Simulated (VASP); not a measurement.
A convergence study with VASP on GaP (zinc blende): one setting is varied, all else stays as given below, so the limit is that of these other settings.

```xyz
2
Lattice="0.0000 2.7250 2.7250 2.7250 0.0000 2.7250 2.7250 2.7250 0.0000" Properties=species:S:1:pos:R:3 pbc="T T T"
Ga     0.0000     0.0000     0.0000
P      1.3625     1.3625     1.3625
```

Computed with PBE GGA, VASP's PBE PAW potentials (set 64) (plane waves; VASP). The tightest run used: 550 eV cut-off, 13×13×13 Monkhorst-Pack mesh, Gaussian smearing of 0.050 eV, potentials Ga_d P.

| setting | E (eV/atom) | pressure (GPa) | irreducible k-points |
|---|---|---|---|
| 1×1×1 mesh | 3.9518 | 52.61 | 1 |
| 2×2×2 mesh | -4.4951 | 2.87 | 2 |
| 3×3×3 mesh | -4.3073 | 4.08 | 4 |
| 4×4×4 mesh | -4.5582 | 2.50 | 10 |
| 5×5×5 mesh | -4.5363 | 2.61 | 10 |

Task: These are the cheaper rows. Estimate the results at 13×13×13 mesh, and how far the last row shown lies from them.

Result: 
```tsv
quantity	tightest run	last row shown is off by
E (eV/atom)	-4.5592	0.0229
pressure (GPa)	2.50	0.11
```

The compound is GaP in the zinc blende structure. The cell was not relaxed at this level.
